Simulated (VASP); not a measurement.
These are optB88-vdW, VASP's PBE PAW potentials (set 64) (plane waves; VASP) values and carry that method's errors.

VASP input:

INCAR:
```
SYSTEM = CsPbCl3
PREC = Accurate
ENCUT = 520
EDIFF = 1E-7
NELM = 100
ALGO = Normal
LREAL = .FALSE.
LASPH = .TRUE.
ISMEAR = -5
GGA = BO
PARAM1 = 0.1833333333
PARAM2 = 0.22
LUSE_VDW = .TRUE.
AGGAC = 0.0
LMAXMIX = 4
LWAVE = .FALSE.
LCHARG = .TRUE.
LORBIT = 11
NEDOS = 601
ISIF = 2
LEFG = .TRUE.
```

KPOINTS:
```
Automatic mesh
0
Gamma
5 5 5
0 0 0
```

**POSCAR**
```
CsPbCl3
1
    5.6529347119     0.0000000000     0.0000000000
    0.0000000000     5.6529347119     0.0000000000
    0.0000000000     0.0000000000     5.6529347119
Cs Pb Cl
1 1 3
Direct
  0.0000000000   0.0000000000   0.0000000000
  0.5000000000   0.5000000000   0.5000000000
  0.5000000000   0.0000000000   0.5000000000
  0.0000000000   0.5000000000   0.5000000000
  0.5000000000   0.5000000000   0.0000000000
```

POTCAR, in this order: Cs_sv Pb_d Cl (PBE.64 set). Program: vasp_std.

The resulting files:

**OSZICAR**
```
       N       E                     dE             d eps       ncg     rms          rms(c)
DAV:   1     0.428279837742E+03    0.42828E+03   -0.19379E+04   520   0.153E+03
DAV:   2     0.435259370825E+02   -0.38475E+03   -0.37650E+03   654   0.345E+02
DAV:   3    -0.537096287358E+01   -0.48897E+02   -0.48621E+02   596   0.132E+02
DAV:   4    -0.760375111763E+01   -0.22328E+01   -0.22283E+01   752   0.352E+01
DAV:   5    -0.764120405068E+01   -0.37453E-01   -0.37436E-01   654   0.353E+00    0.496E+00
DAV:   6    -0.670482688839E+01    0.93638E+00   -0.21092E+00   736   0.156E+01    0.307E+00
DAV:   7    -0.665989407116E+01    0.44933E-01   -0.69290E-01   758   0.488E+00    0.176E+00
DAV:   8    -0.666785483824E+01   -0.79608E-02   -0.94476E-02   762   0.260E+00    0.331E-01
DAV:   9    -0.666432350391E+01    0.35313E-02   -0.28562E-02   760   0.132E+00    0.117E-01
DAV:  10    -0.666473035229E+01   -0.40685E-03   -0.26848E-03   692   0.350E-01    0.363E-02
DAV:  11    -0.666479648639E+01   -0.66134E-04   -0.15363E-04   634   0.102E-01    0.140E-02
DAV:  12    -0.666480239149E+01   -0.59051E-05   -0.24866E-05   704   0.617E-02    0.101E-02
DAV:  13    -0.666480083078E+01    0.15607E-05   -0.69421E-06   792   0.142E-02    0.242E-03
DAV:  14    -0.666480099937E+01   -0.16860E-06   -0.52326E-07   616   0.596E-03    0.807E-04
DAV:  15    -0.666480102894E+01   -0.29566E-07   -0.35489E-08   414   0.258E-03
   1 F= -.66648010E+01 E0= -.66648010E+01  d E =0.000000E+00
```

OUTCAR:
```
------------------------ aborting loop because EDIFF is reached ----------------------------------------
  FORCE on cell =-STRESS in cart. coord.  units (eV):
  Direction    XX          YY          ZZ          XY          YZ          ZX
  --------------------------------------------------------------------------------------
  Total       -0.0161556     -0.0161556     -0.0161556      0.0000000     -0.0000000      0.0000000
  in kB       -0.1432886     -0.1432886     -0.1432886      0.0000000     -0.0000000      0.0000000
  external PRESSURE =      -0.1432886 kB  Pullay stress =       0.0000000 kB
  volume of cell :      180.64
      direct lattice vectors                 reciprocal lattice vectors
     5.652934712  0.000000000  0.000000000     0.176899266  0.000000000  0.000000000
     0.000000000  5.652934712  0.000000000     0.000000000  0.176899266  0.000000000
     0.000000000  0.000000000  5.652934712     0.000000000  0.000000000  0.176899266
 POSITION                                       TOTAL-FORCE (eV/Angst)
 -----------------------------------------------------------------------------------
      0.00000      0.00000      0.00000         0.000000      0.000000      0.000000
      2.82647      2.82647      2.82647         0.000000      0.000000      0.000000
      2.82647      0.00000      2.82647         0.000000      0.000000      0.000000
      0.00000      2.82647      2.82647         0.000000      0.000000      0.000000
      2.82647      2.82647      0.00000         0.000000      0.000000      0.000000
 -----------------------------------------------------------------------------------
    total drift:                                0.000000     -0.000000     -0.000000
  FREE ENERGIE OF THE ION-ELECTRON SYSTEM (eV)
  ---------------------------------------------------
  free  energy   TOTEN  =        -6.6648010289 eV

  energy  without entropy=       -6.6648010289  energy(sigma->0) =       -6.66480103

 total charge

# of ion       s       p       d       tot
------------------------------------------
    1        1.821   4.681   0.011   6.512
    2        1.510   0.430   9.857  11.797
    3        1.613   3.521   0.000   5.133
    4        1.613   3.521   0.000   5.133
    5        1.613   3.521   0.000   5.133
--------------------------------------------------
tot          8.169  15.672   9.868  33.709

 Electric field gradients after diagonalization (V/A^2)
 (convention: |V_zz| > |V_xx| > |V_yy|)
----------------------------------------------------------------------
 ion       V_xx      V_yy      V_zz     asymmetry (V_yy - V_xx)/ V_zz
----------------------------------------------------------------------
   1       0.000     0.000     0.000      -0.031
   2       0.000     0.000     0.000      -0.519
   3     -40.209   -40.209    80.417       0.000
   4     -40.209   -40.209    80.417       0.000
   5     -40.209   -40.209    80.417       0.000
```
(Selected blocks of OUTCAR.)

### OUTCAR
```
 val. band max:        0.6750304616   @ k =   0.4000   0.4000   0.4000

 cond. band min:       3.7230719871   @ k =   0.4000   0.4000   0.4000


 Fermi energy:         0.6986824936

 k-point     1 :       0.0000    0.0000    0.0000
  band No.  band energies     occupation
      1     -19.9535      2.00000
      2     -15.3981      2.00000
      3     -15.3981      2.00000
      4     -15.1898      2.00000
      5     -15.1898      2.00000
      6     -15.1898      2.00000
      7     -13.6165      2.00000
      8     -12.8220      2.00000
      9     -12.8220      2.00000
     10      -6.7242      2.00000
     11      -6.7242      2.00000
     12      -6.7242      2.00000
     13      -5.3547      2.00000
     14      -3.1127      2.00000
     15      -3.1127      2.00000
     16      -3.1127      2.00000
     17      -1.1560      2.00000
     18      -1.1560      2.00000
     19      -1.1560      2.00000
     20      -1.0552      2.00000
     21      -1.0552      2.00000
     22      -1.0552      2.00000
     23       4.6042      0.00000
     24       5.6126      0.00000
     25       5.6126      0.00000
     26       6.6202      0.00000

 k-point     2 :       0.2000    0.0000    0.0000
  band No.  band energies     occupation
      1     -19.9529      2.00000
      2     -15.3980      2.00000
      3     -15.3678      2.00000
      4     -15.1902      2.00000
      5     -15.1902      2.00000
      6     -15.1898      2.00000
      7     -13.5709      2.00000
      8     -12.9202      2.00000
      9     -12.8212      2.00000
     10      -6.7203      2.00000
     11      -6.7176      2.00000
     12      -6.7176      2.00000
     13      -5.7483      2.00000
     14      -3.0875      2.00000
     15      -3.0875      2.00000
     16      -2.4081      2.00000
     17      -1.1963      2.00000
     18      -1.1891      2.00000
     19      -1.1891      2.00000
     20      -1.0915      2.00000
     21      -1.0915      2.00000
     22      -1.0377      2.00000
...
```

Unless said otherwise, spin-orbit coupling is left out, though it shifts the bands of the heavy elements here.

The compound is CsPbCl3 in the cubic perovskite structure, the ideal cubic form; the compound distorts at low or room temperature. It was relaxed first. The band edges printed are those of the k-mesh only: the 5 5 5 mesh misses R (0.5, 0.5, 0.5), where cubic CsPbCl3 has its valence band maximum and conduction band minimum, so the gap read from them is too wide.
